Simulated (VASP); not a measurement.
Computed with SCAN meta-GGA, VASP's PBE PAW potentials (set 64) (plane waves; VASP).

Input for VASP

POSCAR:
```
PtS2
1
    1.7826102460    -3.0875715882     0.0000000000
    1.7826102460     3.0875715882    -0.0000000000
    0.0000000000    -0.0000000000     4.8186443933
Pt S
1 2
Direct
  0.0000000000   0.0000000000   0.0000000000
  0.3333330000   0.6666670000   0.2483778028
  0.6666670000   0.3333330000   0.7516221972
```

**KPOINTS**
```
Automatic mesh
0
Gamma
7 7 4
0 0 0
```

INCAR:
```
ALGO = Normal
EDIFF = 1E-6
EDIFFG = -0.02
ENCUT = 520
IBRION = 2
ISIF = 3
ISMEAR = 0
LASPH = .TRUE.
LCHARG = .FALSE.
LMAXMIX = 6
LMIXTAU = .TRUE.
LREAL = .FALSE.
LWAVE = .FALSE.
METAGGA = SCAN
NELM = 100
NSW = 60
PREC = Accurate
SIGMA = 0.05
SYSTEM = PtS2
```

POTCAR, in this order: Pt S (PBE.64 set). Program: vasp_std.

What VASP printed:

**OUTCAR**
```
 ion  position               nearest neighbor table
   1  0.000  0.000  0.000-   2 2.38   3 2.38   3 2.38   2 2.38   3 2.38   2 2.38
   2  0.333  0.667  0.248-   1 2.38   1 2.38   1 2.38
   3  0.667  0.333  0.752-   1 2.38   1 2.38   1 2.38
  LATTYP: Found a hexagonal cell.
 ALAT       =     3.5652205544
 C/A-ratio  =     1.3515697892
 Subroutine PRICEL returns:
 Original cell was already a primitive cell.
 Subroutine GETGRP returns: Found 12 space group operations
The static configuration has the point symmetry D_3d.
The dynamic configuration has the point symmetry D_3d.
 Subroutine INISYM returns: Found 12 space group operations
 Subroutine IBZKPT returns following result:
 Found     28 irreducible k-points:

 Following reciprocal coordinates:
            Coordinates               Weight
  0.000000  0.000000  0.000000      1.000000
  0.142857 -0.000000  0.000000      6.000000
  0.285714 -0.000000  0.000000      6.000000
  0.428571 -0.000000  0.000000      6.000000
  0.142857  0.142857  0.000000      6.000000
  0.285714  0.142857  0.000000     12.000000
  0.428571  0.142857  0.000000      6.000000
  0.285714  0.285714  0.000000      6.000000
  0.000000  0.000000  0.250000      2.000000
  0.142857 -0.000000  0.250000      6.000000
 -0.000000  0.142857  0.250000      6.000000
  0.285714 -0.000000  0.250000      6.000000
 -0.000000  0.285714  0.250000      6.000000
  0.428571 -0.000000  0.250000      6.000000
 -0.000000  0.428571  0.250000      6.000000
  0.142857  0.142857  0.250000     12.000000
  0.285714  0.142857  0.250000     12.000000
 -0.142857  0.428571  0.250000     12.000000
  0.428571  0.142857  0.250000     12.000000
  0.285714  0.285714  0.250000     12.000000
  0.000000  0.000000  0.500000      1.000000
  0.142857 -0.000000  0.500000      6.000000
...
```

**OSZICAR**
```
...
DAV:   8    -0.910857130488E+02    0.38090E-05   -0.29916E-07   420   0.614E-03    0.654E-04
DAV:   9    -0.910857139583E+02   -0.90953E-06   -0.18441E-08   420   0.141E-03
  16 F= -.91085714E+02 E0= -.91085714E+02  d E =-.141831E-03
       N       E                     dE             d eps       ncg     rms          rms(c)
DAV:   1    -0.910869410151E+02   -0.12280E-02   -0.59526E-02   840   0.178E+00    0.238E-01
DAV:   2    -0.910862111797E+02    0.72984E-03   -0.50396E-03   931   0.787E-01    0.136E-01
DAV:   3    -0.910861622485E+02    0.48931E-04   -0.55796E-04   980   0.296E-01    0.699E-02
DAV:   4    -0.910860982557E+02    0.63993E-04   -0.34601E-04   959   0.166E-01    0.342E-02
DAV:   5    -0.910861277594E+02   -0.29504E-04   -0.78344E-05  1029   0.102E-01    0.193E-02
DAV:   6    -0.910860991124E+02    0.28647E-04   -0.25986E-05   952   0.625E-02    0.127E-02
DAV:   7    -0.910861265577E+02   -0.27445E-04   -0.18941E-05   868   0.557E-02    0.486E-03
DAV:   8    -0.910861154174E+02    0.11140E-04   -0.27123E-06   678   0.195E-02    0.229E-03
DAV:   9    -0.910861182059E+02   -0.27885E-05   -0.13356E-07   420   0.390E-03    0.140E-03
DAV:  10    -0.910861123476E+02    0.58583E-05   -0.30203E-07   420   0.671E-03    0.833E-04
DAV:  11    -0.910861148822E+02   -0.25345E-05   -0.66621E-08   420   0.295E-03    0.362E-04
DAV:  12    -0.910861147329E+02    0.14926E-06   -0.64918E-09   420   0.704E-04
  17 F= -.91086115E+02 E0= -.91086115E+02  d E =-.542605E-03
       N       E                     dE             d eps       ncg     rms          rms(c)
DAV:   1    -0.910900677428E+02   -0.39529E-02   -0.23705E-01   840   0.355E+00    0.477E-01
DAV:   2    -0.910871752246E+02    0.28925E-02   -0.20047E-02   931   0.157E+00    0.271E-01
DAV:   3    -0.910869791421E+02    0.19608E-03   -0.22122E-03   987   0.589E-01    0.141E-01
DAV:   4    -0.910867618935E+02    0.21725E-03   -0.13751E-03   959   0.330E-01    0.689E-02
DAV:   5    -0.910868506899E+02   -0.88796E-04   -0.31652E-04  1043   0.204E-01    0.384E-02
DAV:   6    -0.910867979303E+02    0.52760E-04   -0.99808E-05   952   0.123E-01    0.250E-02
DAV:   7    -0.910868484334E+02   -0.50503E-04   -0.70772E-05   868   0.108E-01    0.954E-03
DAV:   8    -0.910868282830E+02    0.20150E-04   -0.11025E-05   868   0.389E-02    0.531E-03
DAV:   9    -0.910868340636E+02   -0.57807E-05   -0.41718E-07   518   0.752E-03    0.287E-03
DAV:  10    -0.910868222528E+02    0.11811E-04   -0.12541E-06   497   0.140E-02    0.169E-03
DAV:  11    -0.910868281738E+02   -0.59210E-05   -0.31206E-07   441   0.676E-03    0.605E-04
DAV:  12    -0.910868276370E+02    0.53680E-06   -0.24891E-08   427   0.155E-03
  18 F= -.91086828E+02 E0= -.91086828E+02  d E =-.125551E-02
       N       E                     dE             d eps       ncg     rms          rms(c)
DAV:   1    -0.911004031554E+02   -0.13575E-01   -0.93968E-01   840   0.708E+00    0.963E-01
DAV:   2    -0.910892157468E+02    0.11187E-01   -0.79462E-02   924   0.313E+00    0.544E-01
DAV:   3    -0.910884222111E+02    0.79354E-03   -0.87179E-03  1008   0.117E+00    0.286E-01
DAV:   4    -0.910876170277E+02    0.80518E-03   -0.54132E-03   952   0.655E-01    0.140E-01
DAV:   5    -0.910879101048E+02   -0.29308E-03   -0.12966E-03  1043   0.411E-01    0.761E-02
DAV:   6    -0.910878245234E+02    0.85581E-04   -0.35513E-04   945   0.232E-01    0.480E-02
DAV:   7    -0.910879073744E+02   -0.82851E-04   -0.23477E-04   882   0.197E-01    0.184E-02
DAV:   8    -0.910878750637E+02    0.32311E-04   -0.42540E-05   875   0.763E-02    0.106E-02
DAV:   9    -0.910878882748E+02   -0.13211E-04   -0.19585E-06   835   0.167E-02    0.528E-03
DAV:  10    -0.910878654754E+02    0.22799E-04   -0.47166E-06   854   0.264E-02    0.412E-03
DAV:  11    -0.910878780223E+02   -0.12547E-04   -0.12528E-06   497   0.145E-02    0.135E-03
DAV:  12    -0.910878754108E+02    0.26116E-05   -0.14526E-07   434   0.443E-03    0.583E-04
DAV:  13    -0.910878785604E+02   -0.31497E-05   -0.77850E-08   441   0.330E-03    0.471E-04
DAV:  14    -0.910878782450E+02    0.31541E-06   -0.10076E-08   434   0.999E-04
  19 F= -.91087878E+02 E0= -.91087878E+02  d E =-.230612E-02
       N       E                     dE             d eps       ncg     rms          rms(c)
DAV:   1    -0.911344395405E+02   -0.46561E-01   -0.36953E+00   840   0.140E+01    0.197E+00
DAV:   2    -0.910935608712E+02    0.40879E-01   -0.31062E-01   931   0.620E+00    0.109E+00
DAV:   3    -0.910900801379E+02    0.34807E-02   -0.34135E-02  1022   0.231E+00    0.583E-01
DAV:   4    -0.910869225562E+02    0.31576E-02   -0.20630E-02   973   0.128E+00    0.287E-01
DAV:   5    -0.910879180004E+02   -0.99544E-03   -0.53287E-03  1057   0.820E-01    0.149E-01
DAV:   6    -0.910878394918E+02    0.78509E-04   -0.10535E-03   959   0.399E-01    0.895E-02
DAV:   7    -0.910879247264E+02   -0.85235E-04   -0.56429E-04   910   0.304E-01    0.335E-02
DAV:   8    -0.910878928947E+02    0.31832E-04   -0.17072E-04   868   0.153E-01    0.214E-02
DAV:   9    -0.910879282638E+02   -0.35369E-04   -0.14861E-05  1071   0.475E-02    0.871E-03
DAV:  10    -0.910878895648E+02    0.38699E-04   -0.14208E-05   889   0.474E-02    0.916E-03
DAV:  11    -0.910879137663E+02   -0.24202E-04   -0.49970E-06   875   0.290E-02    0.272E-03
DAV:  12    -0.910879078239E+02    0.59424E-05   -0.45317E-07   448   0.856E-03    0.119E-03
DAV:  13    -0.910879138243E+02   -0.60003E-05   -0.20169E-07   441   0.549E-03    0.494E-04
DAV:  14    -0.910879129629E+02    0.86133E-06   -0.18949E-08   434   0.135E-03
  20 F= -.91087913E+02 E0= -.91087913E+02  d E =-.234084E-02
       N       E                     dE             d eps       ncg     rms          rms(c)
DAV:   1    -0.911007524448E+02   -0.12839E-01   -0.47602E-01   861   0.646E+00    0.113E+00
DAV:   2    -0.910857960826E+02    0.14956E-01   -0.71676E-02   896   0.327E+00    0.689E-01
DAV:   3    -0.910857443246E+02    0.51758E-04   -0.13947E-02   931   0.155E+00    0.264E-01
DAV:   4    -0.910844549030E+02    0.12894E-02   -0.69540E-03   903   0.730E-01    0.151E-01
DAV:   5    -0.910847703587E+02   -0.31546E-03   -0.57962E-04  1015   0.270E-01    0.117E-01
DAV:   6    -0.910846078125E+02    0.16255E-03   -0.25091E-04   910   0.194E-01    0.519E-02
DAV:   7    -0.910847722018E+02   -0.16439E-03   -0.36365E-04   868   0.232E-01    0.241E-02
DAV:   8    -0.910847302489E+02    0.41953E-04   -0.33566E-05   882   0.692E-02    0.633E-03
DAV:   9    -0.910847278370E+02    0.24119E-05   -0.17147E-06   714   0.136E-02    0.291E-03
DAV:  10    -0.910847300968E+02   -0.22598E-05   -0.30069E-07   469   0.577E-03    0.106E-03
DAV:  11    -0.910847289915E+02    0.11052E-05   -0.99478E-08   441   0.378E-03    0.920E-04
DAV:  12    -0.910847278118E+02    0.11798E-05   -0.51949E-08   427   0.260E-03    0.526E-04
DAV:  13    -0.910847285097E+02   -0.69794E-06   -0.14780E-08   441   0.137E-03
  21 F= -.91084729E+02 E0= -.91084729E+02  d E =0.318445E-02
       N       E                     dE             d eps       ncg     rms          rms(c)
DAV:   1    -0.911019512200E+02   -0.17223E-01   -0.39799E-01   861   0.593E+00    0.105E+00
DAV:   2    -0.910890583539E+02    0.12893E-01   -0.58921E-02   910   0.292E+00    0.615E-01
DAV:   3    -0.910885872899E+02    0.47106E-03   -0.10611E-02   952   0.136E+00    0.235E-01
DAV:   4    -0.910877178811E+02    0.86941E-03   -0.55910E-03   903   0.661E-01    0.143E-01
DAV:   5    -0.910878795419E+02   -0.16166E-03   -0.45990E-04  1001   0.243E-01    0.112E-01
DAV:   6    -0.910879808351E+02   -0.10129E-03   -0.23729E-04   917   0.187E-01    0.568E-02
DAV:   7    -0.910878973644E+02    0.83471E-04   -0.33914E-04   868   0.223E-01    0.216E-02
DAV:   8    -0.910879384088E+02   -0.41044E-04   -0.29482E-05   882   0.636E-02    0.597E-03
DAV:   9    -0.910879407357E+02   -0.23269E-05   -0.12009E-06   714   0.115E-02    0.270E-03
DAV:  10    -0.910879407681E+02   -0.32379E-07   -0.24654E-07   462   0.499E-03
  22 F= -.91087941E+02 E0= -.91087941E+02  d E =-.278052E-04
```

File OUTCAR:
```
------------------------ aborting loop because EDIFF is reached ----------------------------------------
  FORCE on cell =-STRESS in cart. coord.  units (eV):
  Direction    XX          YY          ZZ          XY          YZ          ZX
  --------------------------------------------------------------------------------------
  Total        0.0073555      0.0073555     -0.0298943     -0.0000000      0.0000000      0.0000000
  in kB        0.1980768      0.1980768     -0.8050283     -0.0000000      0.0000000      0.0000000
  external PRESSURE =      -0.1362915 kB  Pullay stress =       0.0000000 kB
  volume of cell :       59.50
      direct lattice vectors                 reciprocal lattice vectors
     1.762284215 -3.052365867  0.000000000     0.283722680 -0.163807362  0.000000000
     1.762284215  3.052365867  0.000000000     0.283722680  0.163807362 -0.000000000
    -0.000000000  0.000000000  5.530248428    -0.000000000  0.000000000  0.180823703
 POSITION                                       TOTAL-FORCE (eV/Angst)
 -----------------------------------------------------------------------------------
      0.00000      0.00000      0.00000        -0.000000     -0.000000      0.000000
      1.76228      1.01746      1.22129        -0.000000     -0.000000     -0.007454
      1.76228     -1.01746      4.30896         0.000000      0.000000      0.007454
 -----------------------------------------------------------------------------------
    total drift:                               -0.000000      0.000000      0.000000
  FREE ENERGIE OF THE ION-ELECTRON SYSTEM (eV)
  ---------------------------------------------------
  free  energy   TOTEN  =       -91.0879407681 eV

  energy  without entropy=      -91.0879407681  energy(sigma->0) =      -91.08794077

 reached required accuracy - stopping structural energy minimisation
```
(Selected blocks of OUTCAR.)

### CONTCAR
```
PtS2
   1.00000000000000
     1.7622842149273956   -3.0523658670606655    0.0000000000000001
     1.7622842149273956    3.0523658670606655    0.0000000000000000
    -0.0000000000000000    0.0000000000000000    5.5302484278756738
  Pt              S
     1     2
Direct
     0.0000000000000000    0.0000000000000000    0.0000000000000000
     0.3333330000000032    0.6666669999999968    0.2208381948588802
     0.6666669999999968    0.3333330000000032    0.7791618051411198
```

Energy and stress use the plane-wave basis of the starting cell.

The compound is PtS2 in the 1T layered structure. This run relaxes it. Symmetry was kept, so distortions that lower it aren't found. The start is the result of an earlier pass.
